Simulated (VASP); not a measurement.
Calculation: HSE06 screened hybrid, VASP's PBE PAW potentials (set 64) (plane waves; VASP 6.6.1).

The input files of a VASP run:

### KPOINTS
```
Automatic mesh
0
Gamma
1 1 1
0 0 0
```

### INCAR
```
LWAVE = .FALSE.
PRECFOCK = Fast
LCHARG = .FALSE.
LASPH = .TRUE.   # aspherical one-centre terms
PREC = Normal
ISMEAR = 0   # Gaussian
EDIFF = 1E-5
LHFCALC = .TRUE.
SYSTEM = La36FO53
ALGO = Normal   # blocked Davidson
ISIF = 0
HFSCREEN = 0.2
SIGMA = 0.05   # width (eV)
NELM = 50   # most electronic steps
ISYM = 0
LMAXMIX = 6
ENCUT = 400   # plane-wave cut-off (eV)
NELMIN = 4
GGA = PE
NELECT = 720.0
LREAL = Auto   # projection in real space or not
AEXX = 0.25
```

File POSCAR:
```
La36FO53
1.0
 11.8208521095   0.0000000000   0.0000000000
 -5.9104260547  10.2371572038   0.0000000000
  0.0000000000   0.0000000000  12.3173448209
La O F
36 53 1
Cart
  1.9684979089   1.0628633906   4.6023078587
  0.0046817531   2.2754365785   1.5290540421
  1.9717767657   1.1409621419  10.7930477066
 -0.0612999513   2.2433835233   7.7248506675
 -0.0632374723   4.5863535858   4.5978150555
 -1.9822280426   5.6937495336   1.4967206535
  0.0006301844   4.5517039873  10.7952619476
 -1.9701228133   5.6866766008   7.6846535559
 -1.9677644640   7.9633647701   4.6383147488
 -3.9408666291   9.0876222085   1.4981040761
 -1.9651925043   7.9665378118  10.7857718165
 -3.9409212864   9.1027428296   7.6843552409
  5.9082712186   1.1392074685   4.6366852614
  3.9375480999   2.2779531328   1.5308800072
  5.9194818996   1.1346265802  10.8217049109
  4.0019022432   2.2415027272   7.7190264455
  4.0032563076   4.5886571099   4.6001568167
  1.9707806414   5.6833318349   1.5275542169
  3.9346261253   4.5504741873  10.7904438002
  1.9645903803   5.7633415082   7.7224195513
  1.9714299177   7.9587507666   4.6361023468
 -0.0050269745   9.0975931587   1.5350674105
  1.9698291698   7.9792196615  10.8233141930
 -0.0029551296   9.1015926778   7.6808910800
  9.8543023225   1.1396303655   4.6367908247
  7.8815527510   2.2802898284   1.5357109376
  9.8407453164   1.1338225283  10.8230046027
  7.8809539421   2.2781218606   7.6808033041
  7.8808107862   4.5485328651   4.6386822343
  5.9215255595   5.6945090519   1.4971826513
  7.8785831514   4.5430329155  10.7858875872
  5.9068514344   5.6859293958   7.6820065769
  5.9075019324   7.9638147505   4.6386212253
  3.9457711315   9.0974244503   1.5343081706
  5.9048194536   7.9644468867  10.7846909091
  3.9422407341   9.1009577407   7.6810570784
  1.9717197566   1.1210651161   2.1889406233
  0.0330475988   2.2944041257   4.0148547725
  0.0044229544   0.0055430224   0.0029419719
  1.9693387681   1.1751315634   8.3055452463
 -0.0119763010   2.2694882568  10.1376098892
 -5.9082990632  10.2358069320   6.1571511063
 -0.0135078609   4.5575669075   2.1834441511
 -1.9815514944   5.6943117962   3.9666526345
 -1.9682148964   3.4118842425   0.0002613975
  0.0299146841   4.5344210667   8.3102729685
 -1.9612287646   5.6818450342  10.1303589208
 -1.9698318436   3.4162030453   6.1615719528
 -1.9692727297   7.9634636457   2.1802226899
 -3.9395259441   9.0860067657   3.9679113045
  7.8781022112   6.8234649769   0.0038743839
 -1.9695223087   7.9633811639   8.3371629368
 -3.9409412323   9.1129002915  10.1280360358
  7.8807474950   6.8235835652   6.1594318363
  5.8985461185   1.1450928061   2.1944388988
  3.9081037196   2.2972260830   4.0225130188
  3.9366371762   0.0079783704  12.3167035036
  5.9189900795   1.1338055162   8.3490349185
  3.9532307375   2.2703088356  10.1310092384
 -1.9712436919  10.2350804992   6.1590977481
  3.9545546984   4.5587422140   2.1879562285
  1.9685941029   5.6477818774   4.0152904271
  1.9735633752   3.4124523444   0.0038595218
  3.9023695396   4.5329499483   8.2992603285
  1.9681195359   5.7070274961  10.1353309156
  1.9696647813   7.9478926306   2.1902992794
  0.0001888399   9.0999174592   3.9823058525
  0.0007284524   6.8216348517   0.0000762838
  1.9700715457   7.9788167863   8.3523847682
 -0.0015633029   9.1026603447  10.1379601329
  0.0023676145   6.8241702208   6.1601564818
  9.8634119629   1.1450754951   2.1925977957
  7.8817885196   2.2751615644   3.9843161122
  7.8812190619   0.0007328883   0.0000749129
  9.8422667754   1.1337301820   8.3515410436
  7.8803685268   2.2748223399  10.1367494081
  7.8810632536   0.0017941150   6.1611850823
  7.8801908015   4.5483560632   2.1812943531
  5.9216210531   5.6948442082   3.9680777143
  5.9049776373   3.4118208653   0.0006114133
  7.8790895916   4.5505218065   8.3385185542
  5.8962741850   5.6797870841  10.1254573036
  5.9129070010   3.4164394694   6.1619319888
  5.9097827835   7.9633191983   2.1817910082
  3.9402884329   9.1010631301   3.9810308521
  3.9396612516   6.8207530455   0.0002626415
  5.9089451373   7.9621821174   8.3358643105
  3.9420016172   9.1015154569  10.1384201340
  3.9383266455   6.8295985471   6.1545332443
  1.9561823104   3.4103948140   6.1652506461
```

POTCAR, in this order: La O F (PBE.64 set). Program: vasp_gam. Read from the step before: WAVECAR.

The resulting files:

File OUTCAR:
```
 ion  position               nearest neighbor table
   1  0.218  0.104  0.374-  50 2.30  38 2.37  56 2.37  37 2.41  42 2.72  60 2.73
   2  0.112  0.222  0.124-  72 2.36  43 2.37  37 2.37  38 2.49  39 2.74  63 2.74  45 2.74
   3  0.223  0.111  0.876-  53 2.36  41 2.37  59 2.37  40 2.49  57 2.73  39 2.74  63 2.74
   4  0.104  0.219  0.627-  75 2.30  46 2.37  40 2.37  41 2.41  48 2.73  42 2.74
   5  0.219  0.448  0.373-  44 2.30  62 2.37  38 2.37  43 2.42  48 2.73  71 2.73
   6  0.110  0.556  0.122-  78 2.37  49 2.37  43 2.37  44 2.47  51 2.71  68 2.73  45 2.73
   7  0.222  0.445  0.876-  47 2.36  41 2.38  65 2.38  46 2.49  68 2.73  45 2.74  63 2.74
   8  0.111  0.555  0.624-  81 2.37  52 2.37  46 2.39  47 2.45  48 2.73  54 2.74  71 2.74
   9  0.222  0.778  0.377-  67 2.37  50 2.37  44 2.37  49 2.46  60 2.73  71 2.74  54 2.74
  10  0.110  0.888  0.122-  84 2.37  49 2.37  37 2.37  50 2.47  51 2.71  39 2.73  57 2.73
  11  0.223  0.778  0.876-  70 2.36  47 2.38  53 2.38  52 2.45  68 2.74  57 2.75  51 2.75
  12  0.111  0.889  0.624-  87 2.37  52 2.37  40 2.39  53 2.44  42 2.74  60 2.74  54 2.74
  13  0.555  0.111  0.376-  67 2.37  73 2.37  56 2.39  55 2.44  60 2.74  77 2.74  83 2.74
  14  0.444  0.223  0.124-  55 2.36  61 2.37  37 2.37  56 2.49  63 2.73  80 2.74  57 2.74
  15  0.556  0.111  0.879-  76 2.37  70 2.37  59 2.37  58 2.47  74 2.72  80 2.72  57 2.73
  16  0.448  0.219  0.627-  58 2.30  64 2.37  40 2.37  59 2.41  83 2.73  60 2.73
  17  0.563  0.448  0.373-  79 2.30  56 2.37  62 2.37  61 2.41  89 2.73  83 2.73
  18  0.444  0.555  0.124-  66 2.36  43 2.37  61 2.37  62 2.49  63 2.73  86 2.74  68 2.74
  19  0.555  0.445  0.876-  82 2.36  65 2.37  59 2.37  64 2.49  63 2.74  86 2.74  80 2.74
  20  0.448  0.563  0.627-  69 2.30  46 2.37  64 2.37  65 2.41  71 2.72  89 2.74
  21  0.555  0.777  0.376-  85 2.37  67 2.37  62 2.39  66 2.45  89 2.73  71 2.74  77 2.74
  22  0.444  0.889  0.125-  49 2.36  66 2.38  55 2.38  67 2.45  68 2.75  57 2.75  74 2.75
  23  0.556  0.779  0.879-  88 2.37  70 2.37  65 2.37  69 2.47  74 2.71  68 2.73  86 2.73
  24  0.444  0.889  0.624-  52 2.37  58 2.37  69 2.37  70 2.46  60 2.73  77 2.74  71 2.74
...
```

**OSZICAR**
```
       N       E                     dE             d eps       ncg     rms          rms(c)
DAV:   1    -0.888150416218E+03   -0.88815E+03   -0.51688E+01  1464   0.268E+01    0.433E+00
DAV:   2    -0.887998177657E+03    0.15224E+00   -0.29358E+00  1512   0.553E+00    0.278E+00
DAV:   3    -0.887712949632E+03    0.28523E+00   -0.14726E+00  1528   0.311E+00    0.185E+00
DAV:   4    -0.887731565216E+03   -0.18616E-01   -0.30082E-01  1640   0.131E+00    0.134E+00
DAV:   5    -0.887719298089E+03    0.12267E-01   -0.62992E-02  1624   0.673E-01    0.618E-01
DAV:   6    -0.887719398202E+03   -0.10011E-03   -0.16644E-02  1592   0.307E-01    0.342E-01
DAV:   7    -0.887719004553E+03    0.39365E-03   -0.39219E-03  1712   0.190E-01    0.235E-01
DAV:   8    -0.887718976209E+03    0.28344E-04   -0.15016E-03  1720   0.105E-01    0.158E-01
DAV:   9    -0.887718984516E+03   -0.83072E-05   -0.37283E-04  1544   0.642E-02    0.100E-01
DAV:  10    -0.887718993693E+03   -0.91771E-05   -0.94019E-05   992   0.329E-02
   1 F= -.88771899E+03 E0= -.88771899E+03  d E =-.138664E-22
```

### OUTCAR
```
------------------------ aborting loop because EDIFF is reached ----------------------------------------
  volume of cell :     1490.55
      direct lattice vectors                 reciprocal lattice vectors
    11.820852110  0.000000000  0.000000000     0.084596270  0.048841684  0.000000000
    -5.910426055 10.237157204  0.000000000     0.000000000  0.097683369  0.000000000
     0.000000000  0.000000000 12.317344821     0.000000000  0.000000000  0.081186328
 POSITION                                       TOTAL-FORCE (eV/Angst)
 -----------------------------------------------------------------------------------
      1.96850      1.06286      4.60231         0.009975     -0.048079     -0.191362
      0.00468      2.27544      1.52905         0.000772      0.003190      0.128274
      1.97178      1.14096     10.79305        -0.003209      0.003310     -0.134630
     -0.06130      2.24338      7.72485        -0.049274     -0.035201      0.173813
     -0.06324      4.58635      4.59782        -0.052230      0.024713     -0.177830
     -1.98223      5.69375      1.49672        -0.000659      0.002926      0.138829
      0.00063      4.55170     10.79526         0.001449     -0.001757     -0.137932
     -1.97012      5.68668      7.68465        -0.018420      0.010421      0.135161
     -1.96776      7.96336      4.63831        -0.001527      0.005262     -0.152782
     -3.94087      9.08762      1.49810        -0.000543     -0.001712      0.134759
     -1.96519      7.96654     10.78577         0.009739      0.002711     -0.143247
     -3.94092      9.10274      7.68436         0.001872     -0.019450      0.130986
      5.90827      1.13921      4.63669         0.020492     -0.009945     -0.128589
      3.93755      2.27795      1.53088        -0.004543      0.002535      0.126893
      5.91948      1.13463     10.82170         0.001120     -0.004692     -0.135309
      4.00190      2.24150      7.71903         0.041386     -0.037550      0.187659
      4.00326      4.58866      4.60016         0.048872      0.030141     -0.181106
      1.97078      5.68333      1.52755        -0.003598     -0.000418      0.134799
      3.93463      4.55047     10.79044         0.004490     -0.003883     -0.129006
      1.96459      5.76334      7.72242         0.008155      0.059354      0.176578
      1.97143      7.95875      4.63610        -0.002406      0.021266     -0.135698
     -0.00503      9.09759      1.53507        -0.004413     -0.007909      0.139404
      1.96983      7.97922     10.82331        -0.001335     -0.000770     -0.142796
     -0.00296      9.10159      7.68089         0.000067     -0.006927      0.156397
      9.85430      1.13963      4.63679        -0.018605     -0.013536     -0.133503
      7.88155      2.28029      1.53571        -0.002022      0.012776      0.135698
      9.84075      1.13382     10.82300        -0.002954     -0.005263     -0.136797
      7.88095      2.27812      7.68080        -0.002221      0.006680      0.152190
      7.88081      4.54853      4.63868        -0.003350     -0.001226     -0.150271
      5.92153      5.69451      1.49718         0.003664     -0.000717      0.137096
      7.87858      4.54303     10.78589        -0.001623     -0.000167     -0.141726
      5.90685      5.68593      7.68201         0.021784      0.005113      0.140952
      5.90750      7.96381      4.63862         0.001544      0.006622     -0.149985
      3.94577      9.09742      1.53431         0.005909     -0.002759      0.140841
      5.90482      7.96445     10.78469        -0.008977      0.004167     -0.140324
      3.94224      9.10096      7.68106         0.000002     -0.001772      0.156983
      1.97172      1.12107      2.18894         0.002324      0.009905     -0.003161
      0.03305      2.29440      4.01485         0.021773      0.009300      0.061006
      0.00442      0.00554      0.00294         0.000524      0.004924      0.000678
      1.96934      1.17513      8.30555         0.006627      0.030115     -0.066028
     -0.01198      2.26949     10.13761        -0.001393      0.006078      0.001137
     -5.90830     10.23581      6.15715        -0.001443      0.007899      0.002783
     -0.01351      4.55757      2.18344         0.004165      0.006537     -0.006025
     -1.98155      5.69431      3.96665         0.026508     -0.021572      0.029881
     -1.96821      3.41188      0.00026         0.011798     -0.006196      0.000443
      0.02991      4.53442      8.31027         0.011856     -0.002683     -0.062707
     -1.96123      5.68185     10.13036         0.000045     -0.004768      0.013703
     -1.96983      3.41620      6.16157         0.007490     -0.010063     -0.005317
     -1.96927      7.96346      2.18022         0.008320     -0.006180     -0.032320
     -3.93953      9.08601      3.96791        -0.003624      0.032914      0.034325
      7.87810      6.82346      0.00387        -0.003777      0.010430     -0.010663
     -1.96952      7.96338      8.33716         0.009373     -0.003699     -0.022830
     -3.94094      9.11290     10.12804         0.003461      0.006704      0.016194
      7.88075      6.82358      6.15943        -0.002102      0.007668     -0.003783
      5.89855      1.14509      2.19444        -0.007693     -0.004908     -0.015488
      3.90810      2.29723      4.02251        -0.018052     -0.003394      0.053310
      3.93664      0.00798     12.31670        -0.009113      0.004567      0.002977
      5.91899      1.13381      8.34903        -0.024256      0.009796     -0.027595
      3.95323      2.27031     10.13101         0.002185      0.009209      0.005630
     -1.97124     10.23508      6.15910        -0.009197      0.006852      0.001201
      3.95455      4.55874      2.18796        -0.012466      0.000620     -0.006092
      1.96859      5.64778      4.01529         0.015659     -0.013190      0.059160
      1.97356      3.41245      0.00386        -0.003977     -0.003370     -0.004586
      3.90237      4.53295      8.29926        -0.016642     -0.002082     -0.056260
      1.96812      5.70703     10.13533         0.007942     -0.014877      0.006875
      1.96966      7.94789      2.19030        -0.003876     -0.004981     -0.008523
      0.00019      9.09992      3.98231        -0.001903      0.004689      0.031035
      0.00073      6.82163      0.00008         0.001971     -0.004080     -0.000475
      1.97007      7.97882      8.35238        -0.009342     -0.044661     -0.029120
     -0.00156      9.10266     10.13796         0.001728      0.005243      0.035240
      0.00237      6.82417      6.16016        -0.003118     -0.001983      0.000093
      9.86341      1.14508      2.19260         0.004289      0.004469     -0.015128
      7.88179      2.27516      3.98432        -0.011756      0.010305      0.024901
      7.88122      0.00073      0.00007         0.006022     -0.000192      0.009318
      9.84227      1.13373      8.35154         0.020530      0.012068     -0.028982
      7.88037      2.27482     10.13675        -0.008810      0.007265      0.033077
      7.88106      0.00179      6.16119         0.008959     -0.000755      0.003015
      7.88019      4.54836      2.18129         0.006122      0.007332     -0.029238
      5.92162      5.69484      3.96808        -0.033673     -0.031875      0.033420
      5.90498      3.41182      0.00061        -0.006967     -0.001793     -0.001194
      7.87909      4.55052      8.33852         0.008640     -0.002865     -0.027441
      5.89627      5.67979     10.12546        -0.002564     -0.009742      0.017661
      5.91291      3.41644      6.16193        -0.007308     -0.001451     -0.005325
      5.90978      7.96332      2.18179        -0.003191     -0.002071     -0.032081
      3.94029      9.10106      3.98103        -0.001616     -0.003250      0.027608
      3.93966      6.82075      0.00026        -0.001478      0.001314      0.001566
      5.90895      7.96218      8.33586        -0.001161      0.003152     -0.024335
      3.94200      9.10152     10.13842        -0.004584     -0.001274      0.036323
      3.93833      6.82960      6.15453         0.004707      0.000561      0.009270
      1.95618      3.41039      6.16525         0.012685     -0.009414     -0.011546
 -----------------------------------------------------------------------------------
    total drift:                               -0.005472      0.004523     -0.013197
  FREE ENERGIE OF THE ION-ELECTRON SYSTEM (eV)
  ---------------------------------------------------
  free  energy   TOTEN  =      -887.7189936931 eV

  energy  without entropy=     -887.7189936931  energy(sigma->0) =     -887.71899369

  exchange ACFDT corr.  =         0.00000000  see jH, gK, PRB 81, 115126
```
(Selected blocks of OUTCAR.)

The cell is charged, with a uniform compensating background. The supercell is sampled at Γ alone, which is coarse: total energies, pressure and levels can be off, energies of defects by several tenths of an eV.

The cell is a supercell with a defect, built from a database entry that may be metastable or hypothetical: F_O4, charge +1. The cell's shape comes from a PBE relaxation. The run is not spin-polarised, so no state with unpaired spins was tried.
